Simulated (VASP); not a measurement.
Output of a VASP run:

**OSZICAR**
```
       N       E                     dE             d eps       ncg     rms          rms(c)
DAV:   1     0.187337485348E+03    0.18734E+03   -0.10384E+04  1600   0.124E+03
DAV:   2    -0.449046063764E+01   -0.19183E+03   -0.18924E+03  1832   0.342E+02
DAV:   3    -0.214932293498E+02   -0.17003E+02   -0.16842E+02  2464   0.992E+01
DAV:   4    -0.218964554652E+02   -0.40323E+00   -0.40279E+00  2216   0.153E+01
DAV:   5    -0.219120684926E+02   -0.15613E-01   -0.15612E-01  2544   0.254E+00    0.140E+01
DAV:   6    -0.169931202422E+02    0.49189E+01   -0.39801E+01  2328   0.550E+01    0.101E+01
DAV:   7    -0.167538622132E+02    0.23926E+00   -0.90135E+00  2256   0.237E+01    0.486E+00
DAV:   8    -0.168335660999E+02   -0.79704E-01   -0.46082E+00  2128   0.167E+01    0.402E+00
DAV:   9    -0.166357214150E+02    0.19784E+00   -0.26190E+00  2312   0.127E+01    0.805E-01
DAV:  10    -0.166306077177E+02    0.51137E-02   -0.12516E-01  1936   0.291E+00    0.435E-01
DAV:  11    -0.166362487762E+02   -0.56411E-02   -0.31320E-02  2496   0.109E+00    0.567E-01
DAV:  12    -0.166304757451E+02    0.57730E-02   -0.35463E-02  2304   0.147E+00    0.921E-02
DAV:  13    -0.166306631757E+02   -0.18743E-03   -0.55291E-04  1832   0.176E-01    0.380E-02
DAV:  14    -0.166306554070E+02    0.77687E-05   -0.18007E-04  2520   0.882E-02    0.752E-03
DAV:  15    -0.166306577177E+02   -0.23107E-05   -0.13017E-05  2112   0.235E-02    0.867E-03
DAV:  16    -0.166306589244E+02   -0.12067E-05   -0.19261E-06  1672   0.946E-03    0.626E-03
DAV:  17    -0.166306583506E+02    0.57385E-06   -0.36078E-06  1592   0.151E-02
   1 F= -.16630658E+02 E0= -.16630747E+02  d E =0.266872E-03
```

### OUTCAR
```
------------------------ aborting loop because EDIFF is reached ----------------------------------------
  FORCE on cell =-STRESS in cart. coord.  units (eV):
  Direction    XX          YY          ZZ          XY          YZ          ZX
  --------------------------------------------------------------------------------------
  Total       -0.2429535     -0.2429536     -0.5658667      0.0000000      0.0000000      0.0000000
  in kB       -6.3902668     -6.3902687    -14.8836657      0.0000000      0.0000000      0.0000000
  external PRESSURE =      -9.2214004 kB  Pullay stress =       0.0000000 kB
  volume of cell :       60.91
      direct lattice vectors                 reciprocal lattice vectors
     1.739100000 -3.012210000  0.000000000     0.287505031 -0.165991083  0.000000000
     1.739100000  3.012210000  0.000000000     0.287505031  0.165991083  0.000000000
     0.000000000  0.000000000  5.814000000     0.000000000  0.000000000  0.171998624
  FREE ENERGIE OF THE ION-ELECTRON SYSTEM (eV)
  ---------------------------------------------------
  free  energy   TOTEN  =       -16.6306583506 eV

  energy  without entropy=      -16.6309252222  energy(sigma->0) =      -16.63074731

 total charge

# of ion       s       p       d       tot
------------------------------------------
    1        2.194   6.193   1.555   9.942
    2        1.354   2.376   0.000   3.730
    3        1.354   2.376   0.000   3.730
--------------------------------------------------
tot          4.902  10.945   1.555  17.402
```
(Selected blocks of OUTCAR.)

File POSCAR:
```
TiS2
1
    1.7391000000    -3.0122100000     0.0000000000
    1.7391000000     3.0122100000     0.0000000000
    0.0000000000     0.0000000000     5.8140000000
Ti S
1 2
Direct
  0.0000000000   0.0000000000   0.0000000000
  0.3333330000   0.6666670000   0.2500000000
  0.6666670000   0.3333330000   0.7500000000
```

**Question.** Write an INCAR and KPOINTS that could have produced this output.

**Answer.** One answer among several that fit: the input of the run itself, PBE GGA + U (Dudarev), plane waves, VASP's PBE PAW potentials (set 64).

### INCAR
```
SYSTEM = TiS2
PREC = Accurate
ENCUT = 400
EDIFF = 1E-6
NELM = 100
ALGO = Normal
LREAL = .FALSE.
LASPH = .TRUE.
ISMEAR = 1
SIGMA = 0.1
GGA = PE
LMAXMIX = 2
LWAVE = .FALSE.
LCHARG = .FALSE.
ISIF = 2
LDAU = .TRUE.
LDAUTYPE = 2
LDAUL = 2 -1
LDAUU = 5.0 0
LDAUJ = 0 0
LDAUPRINT = 1
LORBIT = 10
```

**KPOINTS**
```
Automatic mesh
0
Gamma
9 9 5
0 0 0
```

POTCAR, in this order: Ti_sv S (PBE.64 set). Program: vasp_std.

The compound is TiS2 in the 1T layered structure. The cell was not relaxed at this level. The run is one of a series of settings (LDAU = .TRUE., LDAUJ = 0 0, LDAUL = 2 -1, LDAUTYPE = 2, LDAUU = 5.0 0, LMAXMIX = 2 against the base run), some of them coarse on purpose.
